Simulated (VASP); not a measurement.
# Ba3Hg (Pm-3m) in VASP: notebook

Ba3Hg is run at these levels: PBEsol; tasks: single point.

Everything below comes from runs of VASP 6.6.1. Logs are shortened: lines on timing, memory, paths and dates and some standing lists are left out, and cuts for length are marked.

**1. The cell of the first run**

The structure is cubic, space group Pm-3m (No. 221). The conventional cell has a = 5.466 Å, b = 5.466 Å, c = 5.466 Å, α = 90.00°, β = 90.00°, γ = 90.00°. Hg (site symmetry m-3m) has 12 Ba at 3.87 Å within 5.1 Å. Ba (site symmetry 4/mmm) has 4 Hg at 3.87 Å and 8 Ba at 3.87 Å within 5.1 Å.

**2. Single point, PBEsol**

File INCAR:

```
  PREC = Accurate
  ENCUT = 520
  EDIFF = 1E-6
  ISMEAR = -1
  SIGMA = 0.1
  LREAL = False
  LASPH = True
  NELM = 80
  ALGO = Normal
  ISIF = 2
  LWAVE = False
  LCHARG = True
  GGA = PS
  LELF = True
  LVHAR = True
  NBANDS = 29
```

File KPOINTS:

```
Automatic mesh
0
Gamma
  9 9 9
```

File POSCAR:

```
Ba3Hg
1.0
    5.4662290162      0.0000000000      0.0000000000
    0.0000000000      5.4662290162      0.0000000000
    0.0000000000      0.0000000000      5.4662290162
Hg Ba
1 3
Direct
    0.0000000000      0.0000000000      0.0000000000
    0.0000000000      0.5000000000      0.5000000000
    0.5000000000      0.0000000000      0.5000000000
    0.5000000000      0.5000000000      0.0000000000
```

Potentials or basis: VASP PAW PBE potentials, release 64 (Hg, Ba_sv).

Run with:

```bash
$ cat potpaw_PBE.64/Hg/POTCAR potpaw_PBE.64/Ba_sv/POTCAR > POTCAR
$ mpirun -np 1 vasp_std > vasp.out
```

OUTCAR:

```text
PREC = Accurate
   ENCUT = 520
   EDIFF = 1E-6
   ISMEAR = -1
   LREAL = False
   LASPH = True
   NELM = 80
   ISIF = 2
   GGA = PS

 ion  position               nearest neighbor table
   1  0.000  0.000  0.000-   2 3.87   3 3.87   4 3.87   2 3.87   3 3.87   2 3.87   4 3.87   2 3.87
                             3 3.87   4 3.87   3 3.87   4 3.87
   2  0.000  0.500  0.500-   1 3.87   3 3.87   4 3.87   1 3.87   4 3.87   1 3.87   3 3.87   1 3.87
                             3 3.87   4 3.87   4 3.87   3 3.87
   3  0.500  0.000  0.500-   1 3.87   2 3.87   4 3.87   1 3.87   4 3.87   2 3.87   4 3.87   4 3.87
                             1 3.87   2 3.87   1 3.87   2 3.87
   4  0.500  0.500  0.000-   1 3.87   2 3.87   3 3.87   2 3.87   3 3.87   1 3.87   3 3.87   3 3.87
                             1 3.87   2 3.87   2 3.87   1 3.87

  LATTYP: Found a simple cubic cell.
 ALAT       =     5.4662290162

  Lattice vectors:

 A1 = (   5.4662290162,   0.0000000000,   0.0000000000)
 A2 = (   0.0000000000,   5.4662290162,   0.0000000000)
 A3 = (   0.0000000000,   0.0000000000,   5.4662290162)

Analysis of symmetry for initial positions (statically):
=====================================================================
 Subroutine PRICEL returns:
 Original cell was already a primitive cell.

 Routine SETGRP: Setting up the symmetry group for a
 simple cubic supercell.

 Subroutine GETGRP returns: Found 48 space group operations
 (whereof 48 operations were pure point group operations)
 out of a pool of 48 trial point group operations.

The static configuration has the point symmetry O_h .

Analysis of symmetry for dynamics (positions and initial velocities):
=====================================================================
 Subroutine PRICEL returns:
 Original cell was already a primitive cell.

 Routine SETGRP: Setting up the symmetry group for a
 simple cubic supercell.

 Subroutine GETGRP returns: Found 48 space group operations
 (whereof 48 operations were pure point group operations)
 out of a pool of 48 trial point group operations.

The dynamic configuration has the point symmetry O_h .

 Subroutine INISYM returns: Found 48 space group operations
 (whereof 48 operations are pure point group operations),
 and found     1 'primitive' translations

----------------------------------------------------------------------------------------

                                     Primitive cell

  volume of cell :     163.3291

  direct lattice vectors                    reciprocal lattice vectors
     5.466229016  0.000000000  0.000000000     0.182941475  0.000000000  0.000000000
     0.000000000  5.466229016  0.000000000     0.000000000  0.182941475  0.000000000
     0.000000000  0.000000000  5.466229016     0.000000000  0.000000000  0.182941475

  length of vectors
     5.466229016  5.466229016  5.466229016     0.182941475  0.182941475  0.182941475

  position of ions in fractional coordinates (direct lattice)
     0.000000000  0.000000000  0.000000000
     0.000000000  0.500000000  0.500000000
     0.500000000  0.000000000  0.500000000
     0.500000000  0.500000000  0.000000000

  ion indices of the primitive-cell ions
   primitive index   ion index
                 1           1
                 2           2
                 3           3
                 4           4

----------------------------------------------------------------------------------------

 KPOINTS: Automatic mesh

Automatic generation of k-mesh.
 Grid dimensions read from file:
 generate k-points for:    9    9    9

 Generating k-lattice:

  Cartesian coordinates                     Fractional coordinates (reciprocal lattice)
     0.020326831  0.000000000  0.000000000     0.111111111  0.000000000  0.000000000
     0.000000000  0.020326831  0.000000000     0.000000000  0.111111111  0.000000000
     0.000000000  0.000000000  0.020326831     0.000000000  0.000000000  0.111111111

  Length of vectors
     0.020326831  0.020326831  0.020326831

  Shift w.r.t. Gamma in fractional coordinates (k-lattice)
     0.000000000  0.000000000  0.000000000

 Subroutine IBZKPT returns following result:
 ===========================================

 Found     35 irreducible k-points:

 Following reciprocal coordinates:
            Coordinates               Weight
  0.000000  0.000000  0.000000      1.000000
  0.111111  0.000000  0.000000      6.000000
  0.222222  0.000000  0.000000      6.000000
  0.333333  0.000000  0.000000      6.000000
  0.444444  0.000000  0.000000      6.000000
  0.111111  0.111111  0.000000     12.000000
[... 16 lines left out ...]
  0.333333  0.333333  0.111111     24.000000
  0.444444  0.333333  0.111111     48.000000
 [... further k-points ...]
   k-points           NKPTS =     35   k-points in BZ     NKDIM =     35   number of bands    NBANDS=     29
   number of dos      NEDOS =    301   number of ions     NIONS =      4
   total plane-waves  NPLWV =  74088
   dimension x,y,z NGX =    42 NGY =   42 NGZ =   42
   dimension x,y,z NGXF=    84 NGYF=   84 NGZF=   84
   ions per type =               1   3
   NGX,Y,Z   is equivalent  to a cutoff of  12.77, 12.77, 12.77 a.u.
   NGXF,Y,Z  is equivalent  to a cutoff of  25.55, 25.55, 25.55 a.u.
 SYSTEM =  unknown system
   PREC   = accura    normal or accurate (medium, high low for compatibility)
   ISTART =      0    job   : 0-new  1-cont  2-samecut
   ICHARG =      2    charge: 1-file 2-atom 10-const
   ISPIN  =      1    spin polarized calculation?
   LNONCOLLINEAR =      F non collinear calculations
   LSORBIT =      F    spin-orbit coupling
   LASPH  =      T    aspherical Exc in radial PAW
   ENCUT  =  520.0 eV  38.22 Ry    6.18 a.u.  10.16 10.16 10.16*2*pi/ulx,y,z
   NELM   =     80;   NELMIN=  2; NELMDL= -5     # of ELM steps
   EDIFF  = 0.1E-05   stopping-criterion for ELM
   LREAL  =      F    real-space projection
   EDIFFG = 0.1E-04   stopping-criterion for IOM
   NSW    =      0    number of steps for IOM
   IBRION =     -1    ionic relax: 0-MD 1-quasi-New 2-CG
   NFREE  =      0    steps in history (QN), initial steepest desc. (CG)
   ISIF   =      2    stress and relaxation
   ISYM   =      2    0-nonsym 1-usesym 2-fastsym
   POTIM  = 0.5000    time-step for ionic-motion
   TEBEG  =    0.0;   TEEND  =   0.0 temperature during run
   PSTRESS=    0.0 pullay stress
   NELECT =      42.0000    total number of electrons
   NUPDOWN=      -1.0000    fix difference up-down
   EMIN   =  10.00;   EMAX   =-10.00  energy-range for DOS
   EFERMI =   0.00;   METHOD = LEGACY
   ISMEAR =    -1;   SIGMA  =   0.10  broadening in eV -4-tet -1-fermi 0-gaus
   EFERMI_NEDOS =   21; number of points for ismear=-14 and -15
   IALGO  =     38    algorithm
   IMIX   =      4    mixing-type and parameters
     AMIX     =   0.40;   BMIX     =  1.00
     AMIX_MAG =   1.60;   BMIX_MAG =  1.00
  volume/ion in A,a.u.               =      40.83       275.55
  Fermi-wavevector in a.u.,A,eV,Ry     =   1.041046  1.967293 14.745691  1.083778
  Thomas-Fermi vector in A             =   2.175650
   LORBIT       =      0    0 simple, 1 ext, 2 COOP (PROOUT), +10 PAW based schemes
   GGA     = PS    functional components
   LHFCALC =     F    Hartree Fock is set to
   AEXX    =    0.0000 exact exchange contribution
   IVDW    =     0    specifies the selected vdW correction
   LEPSILON=     F    determine dielectric tensor
   LRPA    =     F    only Hartree local field effects (RPA)
 non-spin polarized calculation
  energy-cutoff  :      520.00
  volume of cell :      163.33
 maximum number of plane-waves:      4426
 NGX is ok and might be reduce to    42
   NGX = 21   NGY = 21   NGZ = 21

 number of electron      42.0000002 magnetization

 Free energy of the ion-electron system (eV)
  ---------------------------------------------------
  ext. energy  EPLUGINS =         0.00000000
  ---------------------------------------------------
  free energy    TOTEN  =        -7.56926300 eV

  energy without entropy =       -7.36983437  energy(sigma->0) =       -7.46954869

 E-fermi :   2.6700     XC(G=0):  -8.9149

 val. band max:        2.6692019027   @ k =   0.2222   0.1111   0.0000
 cond. band min:       2.6822301382   @ k =   0.3333   0.1111   0.0000
 fundamental gap:      0.0130282354
 Fermi energy:         2.6700112261

 k-point     1 :       0.0000    0.0000    0.0000
  band No.  band energies     occupation
      1     -25.9598      2.00000
      2     -25.7260      2.00000
      3     -25.7260      2.00000
      4     -11.6368      2.00000
      5     -11.6368      2.00000
      6     -11.6368      2.00000
[... 21 lines left out ...]
     28       5.5493      0.00000
     29       6.3258      0.00000

 k-point     2 :       0.1111    0.0000    0.0000
  band No.  band energies     occupation
      1     -25.9536      2.00000
      2     -25.7323      2.00000
      3     -25.7259      2.00000
      4     -11.6201      2.00000
      5     -11.6201      2.00000
      6     -11.6125      2.00000
[... 21 lines left out ...]
     28       6.0762      0.00000
     29       6.1804      0.00000

 k-point     3 :       0.2222    0.0000    0.0000
  band No.  band energies     occupation
      1     -25.9362      2.00000
      2     -25.7502      2.00000
      3     -25.7256      2.00000
      4     -11.5736      2.00000
      5     -11.5736      2.00000
      6     -11.5404      2.00000
[... 21 lines left out ...]
     28       5.8518      0.00000
     29       6.5416      0.00000

 k-point     4 :       0.3333    0.0000    0.0000
  band No.  band energies     occupation
      1     -25.9110      2.00000
      2     -25.7760      2.00000
      3     -25.7253      2.00000
      4     -11.5104      2.00000
      5     -11.5104      2.00000
      6     -11.4238      2.00000
[... 597 lines left out ...]
     28       5.5202      0.00000
     29       5.6200      0.00000

 k-point    23 :       0.3333    0.3333    0.1111
  band No.  band energies     occupation
      1     -25.8666      2.00000
      2     -25.7841      2.00000
      3     -25.7604      2.00000
      4     -11.6871      2.00000
      5     -11.4072      2.00000
      6     -11.2625      2.00000
[... 21 lines left out ...]
     28       5.7771      0.00000
     29       5.7914      0.00000

 k-point    24 :       0.4444    0.3333    0.1111
  band No.  band energies     occupation
      1     -25.8453      2.00000
      2     -25.7995      2.00000
      3     -25.7661      2.00000
      4     -11.6821      2.00000
      5     -11.4734      2.00000
      6     -11.2326      2.00000
[... 21 lines left out ...]
     28       5.5755      0.00000
     29       5.8003      0.00000

 [... further k-points ...]

------------------------ aborting loop because EDIFF is reached ----------------------------------------

  FORCE on cell =-STRESS in cart. coord.  units (eV):
  Direction    XX          YY          ZZ          XY          YZ          ZX
  --------------------------------------------------------------------------------------
  -------------------------------------------------------------------------------------
  Total        0.4467638      0.4467638      0.4467638      0.0000000      0.0000000      0.0000000
  in kB        4.3825323      4.3825323      4.3825323      0.0000000      0.0000000      0.0000000
  external PRESSURE =       4.3825323 kB  Pullay stress =       0.0000000 kB

 VOLUME and BASIS-vectors are now :
 -----------------------------------------------------------------------------
  energy-cutoff  :      520.00
  volume of cell :      163.33
      direct lattice vectors                 reciprocal lattice vectors
     5.466229016  0.000000000  0.000000000     0.182941475  0.000000000  0.000000000
     0.000000000  5.466229016  0.000000000     0.000000000  0.182941475  0.000000000
     0.000000000  0.000000000  5.466229016     0.000000000  0.000000000  0.182941475

 POSITION                                       TOTAL-FORCE (eV/Angst)
 -----------------------------------------------------------------------------------
      0.00000      0.00000      0.00000         0.000000      0.000000      0.000000
      0.00000      2.73311      2.73311         0.000000      0.000000      0.000000
      2.73311      0.00000      2.73311         0.000000      0.000000      0.000000
      2.73311      2.73311      0.00000         0.000000      0.000000      0.000000
 -----------------------------------------------------------------------------------
    total drift:                               -0.000000     -0.000000     -0.000000

  FREE ENERGIE OF THE ION-ELECTRON SYSTEM (eV)
  ---------------------------------------------------
  free  energy   TOTEN  =        -7.5692630042 eV

  energy  without entropy=       -7.3698343728  energy(sigma->0) =       -7.46954869
```

It took 2.9 min on 1 thread of Intel Xeon 8259CL, shared host; peak memory 0.35 GiB.

Results:

```
Free energy            : -7.5693 eV
Pressure               : 0.4 GPa
Band gap on the k mesh : zero (bands 21 and 22 overlap by 0.34 eV)
```

Levels at points of the mesh, in eV from the Fermi level:
```tsv
k point	band 18	band 19	band 20	band 21	band 22	band 23	band 24	band 25
(0.00, 0.00, 0.00)	-5.19	-2.03	-0.02	-0.02	0.02	0.02	0.02	1.95
```

Caveat: the PAW data sets were made with another functional, which shifts forces and pressure a little; spin-orbit coupling is left out, which moves the levels of the heavy elements.

(Continued in part 2 of 3.)
